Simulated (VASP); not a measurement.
**ScIr: accuracy against cost in the SCF threshold and SCF solver**

A convergence test on ScIr: the SCF threshold and SCF solver. The atoms are off their equilibrium sites, so that forces can be compared too. The series runs use r2SCAN. The SCF threshold tried: EDIFF = 0.01; EDIFF = 0.001; EDIFF = 1E-04; EDIFF = 1E-05; EDIFF = 1E-06; EDIFF = 1E-08. The SCF solver tried: ALGO = Normal; ALGO = Fast; ALGO = VeryFast; ALGO = All; ALGO = Damped; AMIX = 0.1, BMIX = 0.01; AMIX = 0.8; IMIX = 1, AMIX = 0.2. The atoms of the start are displaced at random from the sites of a Pm-3m cell.

Calculated with VASP 6.6.1; r2SCAN; plane waves and PAW (Sc_sv, Ir).

### Step 1. Starting point

It takes space group P1 (No. 1, triclinic). Conventional cell: a = 3.206 Å, b = 3.206 Å, c = 3.206 Å, α = 90.00°, β = 90.00°, γ = 90.00°. Nearest to Sc lie 8 Ir at 2.69 to 2.86 Å. Nearest to Ir lie 8 Sc at 2.69 to 2.86 Å. Farther neighbours are not listed.

### Step 2. SCF threshold: EDIFF = 0.01

EDIFF stops the electronic loop; forces need it tighter than energies do. r2SCAN adds the kinetic-energy density, costs more than a GGA and is run with LASPH.

INCAR reads:

```
SYSTEM = ScIr
PREC = Accurate
ENCUT = 400
EDIFF = 0.01
NELM = 100
ISMEAR = -1
SIGMA = 0.05
LREAL = .FALSE.
ALGO = Normal
METAGGA = R2SCAN
LASPH = .TRUE.
NBANDS = 16
LORBIT = 11
LWAVE = .FALSE.
LCHARG = .FALSE.
KPAR = 2
ISIF = 2
```

POSCAR reads:

```
ScIr
1.0
    3.2060000000      0.0000000000      0.0000000000
    0.0000000000      3.2060000000      0.0000000000
    0.0000000000      0.0000000000      3.2060000000
Sc Ir
1 1
Direct
    0.5051160000      0.5158180000      0.4908440000
    0.0012020000     -0.0014430000      0.0170430000
```

KPOINTS reads:

```
Automatic mesh
0
Gamma
6 6 6
0 0 0
```

Potentials, in the order of the species: Sc_sv and Ir (PBE family, release 64).

The run is started by

```console
> mpirun -np 2 vasp_std
```

What it wrote:

```text
[banner, memory and clock lines left out]
running    2 mpi-ranks, on    1 nodes
 distrk:  each k-point on    1 cores,    2 groups
 distr:  one band on    1 cores,    1 groups

 POSCAR found type information on POSCAR ScIr
 POSCAR found :  2 types and       2 ions
|                                                                             |
|               ----> ADVICE to this user running VASP <----                  |
|                                                                             |
|     You enforced a specific xc type in the INCAR file but a different       |
|     [... a line on the potential file left out ...]
|     I HOPE YOU KNOW WHAT YOU ARE DOING!                                     |
|                                                                             |

 LDA part: xc-table for (None), standard interpolation
 POSCAR, INCAR and KPOINTS ok, starting setup
 FFT: planning ... GRIDC
 FFT: planning ... GRID_SOFT
 FFT: planning ... GRID
 WAVECAR not read
 entering main loop
       N       E                     dE             d eps       ncg     rms          rms(c)
DAV:   1     0.130639250280E+03    0.13064E+03   -0.91545E+03  3720   0.113E+03
DAV:   2    -0.632169257824E+02   -0.19386E+03   -0.18816E+03  3744   0.400E+02
DAV:   3    -0.714020234870E+02   -0.81851E+01   -0.78382E+01  5016   0.889E+01
DAV:   4    -0.715589725473E+02   -0.15695E+00   -0.15673E+00  4104   0.134E+01
DAV:   5    -0.715646113659E+02   -0.56388E-02   -0.56387E-02  4632   0.237E+00    0.139E+01
DAV:   6    -0.659160530133E+02    0.56486E+01   -0.40834E+00  4552   0.297E+01    0.333E+00
DAV:   7    -0.659227538767E+02   -0.67009E-02   -0.12127E+00  5512   0.133E+01    0.284E+00
DAV:   8    -0.658474858589E+02    0.75268E-01   -0.22211E-01  5816   0.482E+00    0.116E+00
DAV:   9    -0.658455366621E+02    0.19492E-02   -0.56171E-02  3672   0.240E+00
   1 F= -.65845537E+02 E0= -.65842488E+02  d E =-.609694E-02
```

It took 97 s on 2 MPI ranks of AMD EPYC 7R43, shared host; peak memory 0.28 GiB; 3.2 min of CPU time.

The logs omit lines about the potential files and the build; timing stands in the text.

From OUTCAR (step 2):

```text
ion  position               nearest neighbor table
   1  0.505  0.516  0.491-   2 2.69   2 2.70   2 2.75   2 2.77   2 2.79   2 2.80   2 2.85   2 2.86

  LATTYP: Found a simple cubic cell.
 ALAT       =     3.2060000000

 Subroutine GETGRP returns: Found  1 space group operations
 (whereof  1 operations were pure point group operations)

The static configuration has the point symmetry C_1 .

 Found    112 irreducible k-points:

   k-points           NKPTS =    112   k-points in BZ     NKDIM =    112   number of bands    NBANDS=     16

   dimension x,y,z NGX =    24 NGY =   24 NGZ =   24
   dimension x,y,z NGXF=    48 NGYF=   48 NGZF=   48

   ENCUT  =  400.0 eV  29.40 Ry    5.42 a.u.   5.23  5.23  5.23*2*pi/ulx,y,z

   NELECT =      20.0000    total number of electrons

 k-points in reciprocal lattice and weights: Automatic mesh
   0.00000000  0.00000000  0.00000000       0.005
   0.16666667  0.00000000  0.00000000       0.009
   0.00000000  0.16666667  0.00000000       0.009
   0.00000000  0.00000000  0.16666667       0.009
   0.33333333  0.00000000  0.00000000       0.009
   0.00000000  0.33333333  0.00000000       0.009
   0.00000000  0.00000000  0.33333333       0.009
   0.50000000  0.00000000  0.00000000       0.005
   0.00000000  0.50000000  0.00000000       0.005
[...]
0.50000000  0.33333333  0.50000000       0.009
   0.50000000  0.50000000  0.50000000       0.005

 average (electrostatic) potential at core
       1 -47.6194       2 -56.0640

 E-fermi :   7.2516

 k-point     1 :       0.0000    0.0000    0.0000
  band No.  band energies     occupation
    ...
      6       2.0972      2.00000
      7       2.1200      2.00000
      8       5.2044      2.00000
      9       5.2451      2.00000
     10       5.2455      2.00000
     11       9.7684      0.00000
     12       9.8394      0.00000
     13      11.8541      0.00000
     14      11.8547      0.00000
     15      11.9118      0.00000
    ...

 k-point     2 :       0.1667    0.0000    0.0000
  band No.  band energies     occupation
    ...
      6       2.3321      2.00000
      7       2.4859      2.00000
      8       5.0717      2.00000
      9       5.1027      2.00000
     10       5.3639      2.00000
     11       9.2626      0.00000
     12       9.9127      0.00000
     13      10.8976      0.00000
     14      10.9333      0.00000
     15      11.6344      0.00000
    ...

 k-point     3 :       0.0000    0.1667    0.0000
  band No.  band energies     occupation
    ...
      6       2.3250      2.00000
      7       2.4935      2.00000
      8       5.0796      2.00000
      9       5.1054      2.00000
     10       5.3547      2.00000
     11       9.2918      0.00000
     12       9.8893      0.00000
     13      10.8719      0.00000
     14      10.9168      0.00000
     15      11.6457      0.00000
    ...

  Total        1.4416715      1.4041250      1.3558547      0.0102169     -0.0670867     -0.0155187
  in kB       70.0948859     68.2693549     65.9224235      0.4967499     -3.2617925     -0.7545291
  external PRESSURE =      68.0955548 kB  Pullay stress =       0.0000000 kB

  energy-cutoff  :      400.00
  volume of cell :       32.95
      direct lattice vectors                 reciprocal lattice vectors
     3.206000000  0.000000000  0.000000000     0.311915159  0.000000000  0.000000000
     0.000000000  3.206000000  0.000000000     0.000000000  0.311915159  0.000000000
     0.000000000  0.000000000  3.206000000     0.000000000  0.000000000  0.311915159

 POSITION                                       TOTAL-FORCE (eV/Angst)
 -----------------------------------------------------------------------------------
      1.61940      1.65371      1.57365        -0.084243     -0.370232      0.555887
      0.00385      3.20137      0.05464         0.084243      0.370232     -0.555887
 -----------------------------------------------------------------------------------
    total drift:                               -0.000305     -0.002959      0.002457

  FREE ENERGIE OF THE ION-ELECTRON SYSTEM (eV)
  ---------------------------------------------------
  free  energy   TOTEN  =       -65.8455366621 eV

  energy  without entropy=      -65.8394397216  energy(sigma->0) =      -65.84248819

 total charge
# of ion       s       p       d       tot
------------------------------------------
    1        2.265   6.231   1.088   9.584
    2        0.707   0.514   7.090   8.311
--------------------------------------------------
tot          2.973   6.744   8.179  17.896

[... 3 further parts left out ...]
```

The k-mesh is coarse for a metal. The PAW data sets were made with PBE, which is usual practice but a small mismatch for other functionals.

Numbers from this step:

- SCF cycles: 9
- electrons: 20
- bands: 16
- irreducible k-points: 112
- symmetry operations: 1
- free energy (TOTEN): -65.8455 eV
- energy at zero smearing: -65.8425 eV
- Fermi energy: 7.252 eV
- pressure: 6.810 GPa
- metallic, judged on the points sampled: yes

The series starts at -32.9212 eV an atom and 6.81 GPa, after 9 cycles in 97 s.

### Step 3. SCF threshold: EDIFF = 0.001

INCAR, as its differences from that of step 2:

```diff
@@ -3,3 +3,3 @@
 ENCUT = 400
-EDIFF = 0.01
+EDIFF = 0.001
 NELM = 100
```

POSCAR is that of step 2.

KPOINTS is that of step 2.

The run is started by

```console
> mpirun -np 2 vasp_std
```

What it wrote:

```text
[banner, memory and clock lines left out]
running    2 mpi-ranks, on    1 nodes
[...]
[... a notice as in an earlier step ...]

 LDA part: xc-table for (None), standard interpolation
 POSCAR, INCAR and KPOINTS ok, starting setup
[...]
entering main loop
       N       E                     dE             d eps       ncg     rms          rms(c)
[... 4 cycles as in an earlier step ...]
DAV:   5    -0.715646889032E+02   -0.57164E-02   -0.57163E-02  5240   0.237E+00    0.139E+01
DAV:   6    -0.659160586059E+02    0.56486E+01   -0.40818E+00  4552   0.297E+01    0.333E+00
DAV:   7    -0.659227243244E+02   -0.66657E-02   -0.12124E+00  5520   0.133E+01    0.284E+00
DAV:   8    -0.658474902965E+02    0.75234E-01   -0.22173E-01  5816   0.481E+00    0.116E+00
DAV:   9    -0.658455772117E+02    0.19131E-02   -0.56565E-02  4152   0.240E+00    0.289E-01
DAV:  10    -0.658457067585E+02   -0.12955E-03   -0.35753E-03  4400   0.851E-01
   1 F= -.65845707E+02 E0= -.65842790E+02  d E =-.583444E-02
```

It took 2.5 min on 2 MPI ranks; peak memory 0.28 GiB.

Parts of OUTCAR (step 3):

```text
  Total        0.6695583      0.6310821      0.5833721      0.0114166     -0.0729604     -0.0169299
  in kB       32.5543059     30.6835680     28.3638812      0.5550808     -3.5473741     -0.8231401
  external PRESSURE =      30.5339184 kB  Pullay stress =       0.0000000 kB

 POSITION                                       TOTAL-FORCE (eV/Angst)
 -----------------------------------------------------------------------------------
      1.61940      1.65371      1.57365        -0.085643     -0.377462      0.567222
      0.00385      3.20137      0.05464         0.085643      0.377462     -0.567222
 -----------------------------------------------------------------------------------
    total drift:                                0.000354     -0.002240      0.001079

  FREE ENERGIE OF THE ION-ELECTRON SYSTEM (eV)
  ---------------------------------------------------
  free  energy   TOTEN  =       -65.8457067585 eV

  energy  without entropy=      -65.8398723143  energy(sigma->0) =      -65.84278954

[... 2 parts as in an earlier step ...]

[... 1 further part left out ...]
[key lines of the parts left out:]
E-fermi :   7.2647
```

Against the run before the energy moves by -0.15 meV an atom and the pressure by -3.76 GPa, after 10 cycles in 2.5 min.

### Step 4. SCF threshold: EDIFF = 1E-04

INCAR, as its differences from that of step 3:

```diff
@@ -3,3 +3,3 @@
 ENCUT = 400
-EDIFF = 0.001
+EDIFF = 1E-04
 NELM = 100
```

POSCAR is that of step 3.

KPOINTS is that of step 3.

The run is started by

```console
> mpirun -np 2 vasp_std
```

What it wrote:

```text
[... set-up lines as in an earlier step ...]
 entering main loop
       N       E                     dE             d eps       ncg     rms          rms(c)
[... 4 cycles as in an earlier step ...]
DAV:   5    -0.715646890559E+02   -0.57165E-02   -0.57164E-02  5248   0.237E+00    0.139E+01
DAV:   6    -0.659160589598E+02    0.56486E+01   -0.40818E+00  4552   0.297E+01    0.333E+00
DAV:   7    -0.659227238866E+02   -0.66649E-02   -0.12124E+00  5520   0.133E+01    0.284E+00
DAV:   8    -0.658474900749E+02    0.75234E-01   -0.22173E-01  5816   0.481E+00    0.116E+00
DAV:   9    -0.658455773038E+02    0.19128E-02   -0.56569E-02  4152   0.240E+00    0.289E-01
DAV:  10    -0.658457233849E+02   -0.14608E-03   -0.37430E-03  5368   0.851E-01    0.109E-01
DAV:  11    -0.658458070810E+02   -0.83696E-04   -0.55821E-04  4360   0.286E-01
   1 F= -.65845807E+02 E0= -.65842924E+02  d E =-.576534E-02
```

Wall time 2.6 min (2 MPI ranks); peak memory 0.28 GiB.

OUTCAR, selected parts (step 4):

```text
  Total        0.5958472      0.5574993      0.5100949      0.0113057     -0.0732359     -0.0168994
  in kB       28.9704288     27.1059314     24.8011048      0.5496907     -3.5607717     -0.8216587
  external PRESSURE =      26.9591550 kB  Pullay stress =       0.0000000 kB

 POSITION                                       TOTAL-FORCE (eV/Angst)
 -----------------------------------------------------------------------------------
      1.61940      1.65371      1.57365        -0.085182     -0.375503      0.564637
      0.00385      3.20137      0.05464         0.085182      0.375503     -0.564637
 -----------------------------------------------------------------------------------
    total drift:                                0.001379      0.001170     -0.003021

  FREE ENERGIE OF THE ION-ELECTRON SYSTEM (eV)
  ---------------------------------------------------
  free  energy   TOTEN  =       -65.8458070810 eV

  energy  without entropy=      -65.8400417375  energy(sigma->0) =      -65.84292441

[... 2 parts as in an earlier step ...]

[... 1 further part left out ...]
[key lines of the parts left out:]
E-fermi :   7.2699
```

Against the run before the energy moves by -0.07 meV an atom and the pressure by -0.36 GPa, after 11 cycles in 2.6 min.

### Step 5. SCF threshold: EDIFF = 1E-05

INCAR, as its differences from that of step 4:

```diff
@@ -3,3 +3,3 @@
 ENCUT = 400
-EDIFF = 1E-04
+EDIFF = 1E-05
 NELM = 100
```

POSCAR is that of step 4.

KPOINTS is that of step 4.

The run is started by

```console
> mpirun -np 2 vasp_std
```

What it wrote:

```text
[... set-up lines as in an earlier step ...]
 entering main loop
       N       E                     dE             d eps       ncg     rms          rms(c)
[... 10 cycles as in an earlier step ...]
DAV:  11    -0.658458089833E+02   -0.85598E-04   -0.57723E-04  5184   0.286E-01    0.260E-02
DAV:  12    -0.658457822212E+02    0.26762E-04   -0.74493E-05  5016   0.914E-02    0.470E-03
DAV:  13    -0.658457833495E+02   -0.11283E-05   -0.27865E-06  1896   0.195E-02
   1 F= -.65845783E+02 E0= -.65842894E+02  d E =-.577773E-02
```

It took 2.6 min on 2 MPI ranks; peak memory 0.28 GiB.

From OUTCAR (step 5):

```text
  Total        0.6652724      0.6270613      0.5799579      0.0112725     -0.0730151     -0.0168627
  in kB       32.3459200     30.4880754     28.1978840      0.5480765     -3.5500379     -0.8198728
  external PRESSURE =      30.3439598 kB  Pullay stress =       0.0000000 kB

 POSITION                                       TOTAL-FORCE (eV/Angst)
 -----------------------------------------------------------------------------------
      1.61940      1.65371      1.57365        -0.085180     -0.375599      0.564775
      0.00385      3.20137      0.05464         0.085180      0.375599     -0.564775
 -----------------------------------------------------------------------------------
    total drift:                                0.001142     -0.000061     -0.001265

  FREE ENERGIE OF THE ION-ELECTRON SYSTEM (eV)
  ---------------------------------------------------
  free  energy   TOTEN  =       -65.8457833495 eV

  energy  without entropy=      -65.8400056232  energy(sigma->0) =      -65.84289449

[... 2 parts as in an earlier step ...]

[... 1 further part left out ...]
[key lines of the parts left out:]
E-fermi :   7.2666
```

Against the run before the energy moves by +0.01 meV an atom and the pressure by +0.34 GPa, after 13 cycles in 2.6 min.

### Step 6. SCF threshold: EDIFF = 1E-06

INCAR, as its differences from that of step 5:

```diff
@@ -3,3 +3,3 @@
 ENCUT = 400
-EDIFF = 1E-05
+EDIFF = 1E-06
 NELM = 100
```

POSCAR is that of step 5.

KPOINTS is that of step 5.

The run is started by

```console
> mpirun -np 2 vasp_std
```

What it wrote:

```text
[... set-up lines as in an earlier step ...]
 entering main loop
       N       E                     dE             d eps       ncg     rms          rms(c)
[... 11 cycles as in an earlier step ...]
DAV:  12    -0.658457823406E+02    0.26643E-04   -0.75686E-05  6008   0.914E-02    0.485E-03
DAV:  13    -0.658457835121E+02   -0.11715E-05   -0.21345E-06  3560   0.153E-02    0.236E-03
DAV:  14    -0.658457833289E+02    0.18317E-06   -0.34846E-07  2056   0.708E-03
   1 F= -.65845783E+02 E0= -.65842896E+02  d E =-.577546E-02
```

Elapsed: 2.8 min, on 2 MPI ranks; peak memory 0.28 GiB; 5.5 min of CPU time.

From OUTCAR (step 6):

```text
  Total        0.6671672      0.6289675      0.5818612      0.0112893     -0.0731163     -0.0168816
  in kB       32.4380501     30.5807590     28.2904240      0.5488944     -3.5549540     -0.8207942
  external PRESSURE =      30.4364110 kB  Pullay stress =       0.0000000 kB

 POSITION                                       TOTAL-FORCE (eV/Angst)
 -----------------------------------------------------------------------------------
      1.61940      1.65371      1.57365        -0.085182     -0.375581      0.564720
      0.00385      3.20137      0.05464         0.085182      0.375581     -0.564720
 -----------------------------------------------------------------------------------
    total drift:                                0.000950     -0.000784     -0.000246

  FREE ENERGIE OF THE ION-ELECTRON SYSTEM (eV)
  ---------------------------------------------------
  free  energy   TOTEN  =       -65.8457833289 eV

  energy  without entropy=      -65.8400078662  energy(sigma->0) =      -65.84289560

[... 2 parts as in an earlier step ...]

[... 1 further part left out ...]
[key lines of the parts left out:]
E-fermi :   7.2665
```

Against the run before the energy stays within 0.01 meV an atom; the pressure moves by +0.01 GPa, after 14 cycles in 2.8 min.

### Step 7. SCF threshold: EDIFF = 1E-08

INCAR, as its differences from that of step 6:

```diff
@@ -3,3 +3,3 @@
 ENCUT = 400
-EDIFF = 1E-06
+EDIFF = 1E-08
 NELM = 100
```

POSCAR is that of step 6.

KPOINTS is that of step 6.

The run is started by

```console
> mpirun -np 2 vasp_std
```

What it wrote:

```text
[... set-up lines as in an earlier step ...]
 entering main loop
       N       E                     dE             d eps       ncg     rms          rms(c)
[... 12 cycles as in an earlier step ...]
DAV:  13    -0.658457835358E+02   -0.11952E-05   -0.23674E-06  5496   0.153E-02    0.271E-03
DAV:  14    -0.658457834023E+02    0.13353E-06   -0.19766E-07  3856   0.394E-03    0.688E-04
DAV:  15    -0.658457835874E+02   -0.18511E-06   -0.90191E-09  2896   0.140E-03    0.165E-04
DAV:  16    -0.658457836410E+02   -0.53610E-07   -0.49702E-09  2176   0.810E-04    0.140E-04
DAV:  17    -0.658457836486E+02   -0.75800E-08   -0.10926E-09  1944   0.541E-04
   1 F= -.65845784E+02 E0= -.65842896E+02  d E =-.577451E-02
```

Wall time 2.8 min (2 MPI ranks); peak memory 0.27 GiB.

From OUTCAR (step 7):

```text
  Total        0.6650836      0.6268347      0.5797061      0.0112781     -0.0730632     -0.0168673
  in kB       32.3367430     30.4770610     28.1856419      0.5483481     -3.5523754     -0.8200999
  external PRESSURE =      30.3331486 kB  Pullay stress =       0.0000000 kB

 POSITION                                       TOTAL-FORCE (eV/Angst)
 -----------------------------------------------------------------------------------
      1.61940      1.65371      1.57365        -0.085189     -0.375606      0.564762
      0.00385      3.20137      0.05464         0.085189      0.375606     -0.564762
 -----------------------------------------------------------------------------------
    total drift:                                0.000958     -0.000773     -0.000273

  FREE ENERGIE OF THE ION-ELECTRON SYSTEM (eV)
  ---------------------------------------------------
  free  energy   TOTEN  =       -65.8457836486 eV

  energy  without entropy=      -65.8400091416  energy(sigma->0) =      -65.84289640

[... 2 parts as in an earlier step ...]

[... 1 further part left out ...]
[key lines of the parts left out:]
E-fermi :   7.2666
```

Against the run before the energy stays within 0.01 meV an atom; the pressure moves by -0.01 GPa, after 17 cycles in 2.8 min.

### Step 8. The SCF threshold series as a table

This step: convergence of r2SCAN results with the threshold; plane waves and PAW (VASP 6.6.1).

No new run; the numbers come from the runs before.

Differences are taken from the run with EDIFF = 1E-08. Results of the series, by row:

```tsv
setting	status	energy less the reference (meV/atom)	pressure (GPa)	largest force difference (meV/Å)	SCF cycles	wall time (s)
EDIFF = 0.01	converged	0.2041	6.81	8.875	9	97
EDIFF = 0.001	converged	0.05343	3.053	2.46	10	149.1
EDIFF = 1E-04	converged	-0.01401	2.696	0.125	11	153.1
EDIFF = 1E-05	converged	9.55e-4	3.034	0.013	13	155.1
EDIFF = 1E-06	converged	4.00e-4	3.044	0.042	14	168.1
EDIFF = 1E-08	converged	0	3.033	0	17	170.1
```

(Part 1 of 3 ends here.)

[Lines on the potential files, build, host, timing and source positions are cut from VASP's logs without a mark.]

[Logs are printed without paths, hosts, clocks, repeated set-up lines and the standing remarks that a program may print on its own settings, such as how far it seeks lower states.]

[Hosts, paths, dates, database ids (printed as entryN), source tags and the programs' standing remarks are cut or masked in the printed files.]

[A measured line is paired with the nearest computed mode of its activity, which favours agreement.]

[In band tables of VASP the shares of atoms and orbitals are scaled to a sum of 1 inside the atoms' spheres.]
